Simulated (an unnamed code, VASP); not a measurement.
# HfTeS: VASP beside the unnamed code, part 2 of 2

Wanted: the spread between two codes on one cell, functional and k mesh. The cell is taken from a series of runs on this material, whose earlier steps may have relaxed, scaled, displaced or heated it; both programs get it as it stands.

VASP 6.6.1 and the unnamed code.

So far: The structure; VASP: zone-centre phonons, LDA.

## Step 3: unnamed code: zone-centre phonons, LDA

Level of this step: the unnamed code beside VASP: Kohn-Sham DFT, plane waves, LDA (unnamed code).

The unnamed code runs on its default PAW (the set named soft_2) files.

The same cell, functional (in two slightly different forms), mesh and smearing now go to the unnamed code, which takes its cutoff from its data sets.

File input.yaml:

```yaml
crystal:
  lattice:
    - [3.6933349276, 0.0, 0.0]
    - [-1.8466674638, 3.198521872, 0.0]
    - [0.0, 0.0, 30.0]
  atoms:
    - { symbol: Hf, position: [0.0, 0.0, 0.3389535829] }
    - { symbol: S, position: [0.3333333333, 0.6666666667, 0.3820710469] }
    - { symbol: Te, position: [0.6666666667, 0.3333333333, 0.2756420368] }
  periodic: [true, true, false]
kpoints:
  mp_grid: { grid: [15, 15, 1] }
hamiltonian:
  xc: lda
scf:
  occupations: { method: methfessel_paxton, width: 0.15 }
output:
  eigenvalues: true
phonons:
  method: dfpt
```

Started as:

```sh
$ dft run input.yaml --threads 8 --pin off --max-ram 14336MiB --backend cpu --events-out ev --progress --plain --runs-dir out
```

Numbers of over 12 decimals in the logs are rounded to 6 here.

Output:

```text
Engine: dft, aarch64-unknown-linux-gnu
Pseudopotentials: kind: paw
Pseudopotential: Hf, paw, valence charge 26, recommended cutoff 420 eV (normal), Hf.paw
Pseudopotential: S, paw, valence charge 6, recommended cutoff 420 eV (normal), S.paw
Pseudopotential: Te, paw, valence charge 16, recommended cutoff 420 eV (normal), Te.paw
Functional definition: SPW92
  exchange = slater_x
  correlation = pw_c
Crystal: 3 atoms, lattice volume = 354.396 Å³
Basis set: ecut = 420 eV, 6977 PW (Γ), exchange–correlation on 50×50×432 points (8 copies of the dense FFT grid, shifted against one another)
Bands: 29, of which v1, the nominal top of the filled ones, is band 24 counted from 1 (23 counted from 0)
Symmetry: 6 space group operations
k-points: 64 of 225 (irreducible under 2 space group operations, time reversal used)
Non-local potential: Hf, projectors of the file, l = 0: 3, l = 1: 2, l = 2: 2, l = 3: 3
Non-local potential: S, projectors of the file, l = 0: 2, l = 1: 2, l = 2: 2
Non-local potential: Te, projectors of the file, l = 0: 2, l = 1: 2, l = 2: 2, l = 3: 2
PAW form: soft (Blöchl's): semilocal exchange-correlation on the pseudo side does not see the compensation charge
PAW frozen core: Hf, regenerated for the run's functional, and the local potential with it (the file was generated under x = pbe(κ = 0.804, μ = 0.219515), c = pbe(β = 0.066725))
PAW frozen core: S, regenerated for the run's functional, and the local potential with it (the file was generated under x = pbe(κ = 0.804, μ = 0.219515), c = pbe(β = 0.066725))
PAW frozen core: Te, regenerated for the run's functional, and the local potential with it (the file was generated under x = pbe(κ = 0.804, μ = 0.219515), c = pbe(β = 0.066725))
PAW one-centre angular grid: Hf, 590 points (default); XC on 64 Gauss nodes
PAW one-centre angular grid: S, 110 points (default); XC on 64 Gauss nodes
PAW one-centre angular grid: Te, 590 points (default); XC on 64 Gauss nodes
Initial density: superposition of atomic densities (neutral atoms: chi_scale 0, normalization atom), corrected by the library's trained network
Initial wavefunctions: pseudopotential atomic-orbital guess
Functional: x = slater, c = lda
SCF iter   1: F=—  HF=-23177.032859 eV  |F-HF|=—  |Δ(HF+E_count)|=         —  Δρ=3.66e-3  dr2=2.14e-1  ethr=1.77e-3  ⟨swp⟩=11.9  Hψ=12340  notcnv=0
preconditioner: auto → LDOS  [metal: Δε(μ)=0.019 eV  Ē_g=11.613 eV  σ=0.150 eV  W_gap=0.11  n_scr=18 (ndim 8)  ℏωp=10.8 eV  f_vac=0.770  D(μ)=0.92/eV (n_scr^D=6)  β→1.0]
SCF iter   2: F=—  HF=-23177.021533 eV  |F-HF|=—  |Δ(HF+E_count)|=   1.13e-2  S|Δr|=    0.00e0  Δρ=2.26e-3  dr2=1.24e-1  ethr=4.46e-4  ⟨swp⟩=3.0  Hψ=3795  notcnv=0  defer=23
SCF iter   3: F=—  HF=-23177.010196 eV  |F-HF|=—  |Δ(HF+E_count)|=   1.13e-2  S|Δr|=    0.00e0  Δρ=7.99e-4  dr2=2.86e-2  ethr=2.58e-4  ⟨swp⟩=3.1  Hψ=3369  notcnv=0  defer=23
SCF iter   4: F=—  HF=-23177.006892 eV  |F-HF|=—  |Δ(HF+E_count)|=   3.30e-3  S|Δr|=    0.00e0  Δρ=2.66e-4  dr2=8.80e-4  ethr=5.97e-5  ⟨swp⟩=2.4  Hψ=2730  notcnv=0  defer=22
SCF iter   5: F=—  HF=-23177.006857 eV  |F-HF|=—  |Δ(HF+E_count)|=   3.53e-5  S|Δr|=    0.00e0  Δρ=1.25e-4  dr2=8.29e-5  ethr=1.83e-6  ⟨swp⟩=3.1  Hψ=4109  notcnv=0  defer=22
SCF iter   6: F=—  HF=-23177.006827 eV  |F-HF|=—  |Δ(HF+E_count)|=   2.97e-5  S|Δr|=    0.00e0  Δρ=4.63e-5  dr2=7.94e-6  ethr=1.73e-7  ⟨swp⟩=3.2  Hψ=4115  notcnv=0  defer=22
SCF iter   7: F=—  HF=-23177.006831 eV  |F-HF|=—  |Δ(HF+E_count)|=   3.49e-6  S|Δr|=    0.00e0  Δρ=2.42e-5  dr2=3.22e-6  ethr=1.65e-8  ⟨swp⟩=3.0  Hψ=3731  notcnv=0  defer=22
SCF iter   8: F=—  HF=-23177.006915 eV  |F-HF|=—  |Δ(HF+E_count)|=   8.45e-5  S|Δr|=    0.00e0  Δρ=8.52e-6  dr2=3.24e-7  ethr=6.71e-9  ⟨swp⟩=2.9  Hψ=3508  notcnv=0  defer=22
SCF iter   9: F=—  HF=-23177.006915 eV  |F-HF|=—  |Δ(HF+E_count)|=   7.36e-8  S|Δr|=    0.00e0  Δρ=1.64e-6  dr2=2.54e-8  ethr=6.75e-10  ⟨swp⟩=3.2  Hψ=4004  notcnv=0  defer=22
SCF iter  10: F=—  HF=-23177.006915 eV  |F-HF|=—  |Δ(HF+E_count)|=   1.34e-8  S|Δr|=    0.00e0  Δρ=3.98e-7  dr2=6.71e-10  ethr=5.29e-11  ⟨swp⟩=3.2  Hψ=3996  notcnv=0  defer=22
SCF iter  11: F=—  HF=-23177.006915 eV  |F-HF|=—  |Δ(HF+E_count)|=   3.29e-9  S|Δr|=    0.00e0  Δρ=1.46e-7  dr2=8.63e-11  ethr=1.40e-12  ⟨swp⟩=3.2  Hψ=4363  notcnv=0  defer=22
SCF iter  12: F=-23177.006915 eV  HF=-23177.006915 eV  |F-HF|=2.84e-10  |Δ(HF+E_count)|=  8.11e-10  S|Δr|=    0.00e0  Δρ=2.74e-8  dr2=2.36e-12  ethr=1.00e-12  ⟨swp⟩=15.2  Hψ=15667  notcnv=0
SCF 1 converged in 12 iterations: F = -23177.006915 eV  dr2 = 2.36e-12
  greatest PAW one-centre occupation: 0.999 electrons in one spin orbital (limit 2), on the Te atom at site 2 (counted from 0), in its partial waves of l = 2
DFPT response loops at Γ: preconditioner auto → none (partly filled bands, converged f_vac=0.769); β = 0.50; Broyden in place of MSR1
SCF converged after 12 iterations
Stability not checked: this state was not tested for a lower state beside it, because cold or Methfessel-Paxton smearing, or corrected tetrahedra, fill the levels in a way that the test cannot read (fill_not_monotonic; see scf.lower_state_search)
Free energy (F): -23177.006915 eV
Harris-Foulkes:  -23177.006915 eV  (|F-HF|=2.84e-10)
Internal energy: -23177.006436 eV  (E = F + TS)
E sigma→0 (E₀):  -23177.006796 eV
Entropy (-TS):   -0.000479 eV (-0.160 meV/atom)
Fermi energy:    -4.894958 eV
Step filling:    the computed levels leave a gap of 0.0000 eV = 0.0 smearing widths at the electron count; against every level under it full and every level over it empty, smearing changes F+E_penalty+E_count by -0.940 meV and its σ→0 estimate by -0.820 meV
--- Per-component energies (eV) ---
  E_band       = -1180.658017
  E_kinetic    = 713.630825
  E_local      = -115335.434721  (includes V_loc(G=0)·N_el)
  E_nonlocal   = -1507.484547
  E_hartree    = 57190.330931
  E_xc         = -518.037049
  E_vxc        = -459.710330  (∫ρ·V_xc dr)
  E_paw        = -11764.322403  (= ΣΔE_a)
  E_vpaw       = 1027.679096  (= ΣTr[D̂ρ^β])
  E_aug_tail   = -0.000192  (compensation charges beyond the density's cutoff)
  E_ewald      = 48041.021619
  E_core_change = 3.289101  (= ΣΔE_core)
  E_smearing   = -0.000479  (= −TS)
  E_closure    = -0.000000  (closes the sum)
  Σ components = -23177.006915   (vs F -23177.006915, Δ=0.00e0)
--- Band table (eV; the first three rows and the last of 64) ---
  k-point 0: bands = [... 20 lower, -8.6217, -7.1368, -4.4914, -4.4914, -4.1031, -4.1031, -3.4406, -1.4462, ... 1 higher]
  k-point 1: bands = [... 20 lower, -8.6040, -7.0165, -5.1164, -4.8269, -3.9860, -3.7513, -3.2499, -1.3013, ... 1 higher]
  k-point 2: bands = [... 20 lower, -8.5590, -6.8337, -6.0500, -5.2411, -4.0992, -3.3012, -3.0017, -1.3341, ... 1 higher]
  k-point 63: bands = [... 20 lower, -8.7922, -8.2849, -7.3551, -6.9281, -4.0289, -3.0397, -2.1289, -1.1162, ... 1 higher]
--- Phonons (Γ-DFPT): 6 representative perturbations + reference, on 64 of 225 k-points (Σ response iterations 28) ---
  k mesh reduced under 2 symmetry operations, with k and −k counted as one. Each operation leaves every solved perturbation unchanged. A smaller set is not used because it would not reduce the number of displacements times k-points to solve
  ASR residual: 3.818e-5 → 0.000e0 eV/Å²; symmetrization residual: 1.447e-5 eV/Å²
  ASR residual per site (eV/Å²): 1.19e-5 1.70e-5 3.82e-5
  Γ frequencies (cm⁻¹): 0.00 0.00 0.00 92.42 92.42 181.02 235.94 235.94 299.16
  non-analytic LO–TO correction: not included (Born effective charges unavailable; polar crystals: no LO–TO splitting at Γ)
```

Run time: 95 s. Hardware: 8 threads of Arm Neoverse V2, shared host.

## Step 4: Differences

Known differences besides the potentials themselves: the unnamed code cuts the interaction across the vacuum, VASP repeats the sheet without a dipole correction; the data sets hold 48 valence electrons in the unnamed code (on its default PAW (the set named soft_2) files) and 22 in VASP; the cutoff is 420 eV in the unnamed code and 500 eV in VASP; VASP's log shows a relativistic correction to its local exchange, the unnamed code's none. Total energies have different zeros and are not compared.

Compared:

```csv
quantity,unnamed code,VASP,difference
optical mode 1 to 2 (cm⁻¹),92.4,92.3,+0.15 %
optical mode 3 (cm⁻¹),181.0,181.3,-0.17 %
optical mode 4 to 5 (cm⁻¹),235.9,235.4,+0.23 %
optical mode 6 (cm⁻¹),299.2,299.8,-0.20 %
```

Modes are paired by rising frequency, not by their patterns, so a pair may set unlike modes beside each other; they are those without the splitting of longitudinal modes. Where the cell holds vacuum, a pressure given here is an average over it and none of the material.

## Step 5: Results

```
r.m.s. difference of the optical zone-centre modes, each program's sorted by frequency (zone-centre phonons, LDA) : 0.43 cm⁻¹
```

In words: The r.m.s. difference of the optical zone-centre modes, each program's sorted by frequency is 0.43 cm⁻¹ (zone-centre phonons, LDA). The data sets hold unlike numbers of valence electrons (48 in the unnamed code and 22 in VASP), so part of the differences may come from the potentials. Such differences can come from data sets, numerical settings and the points named under the comparisons, not from the functional's error against experiment.

[Lines on the potential files, build, host, timing and source positions are cut from VASP's logs without a mark.]

[Logs are printed without paths, hosts, clocks, repeated set-up lines and the standing remarks that a program may print on its own settings, such as how far it seeks lower states.]

[Hosts, paths, dates, database ids (printed as entryN), source tags and the programs' standing remarks are cut or masked in the printed files.]

[VASP runs that did not converge can be left out without a line of their own.]
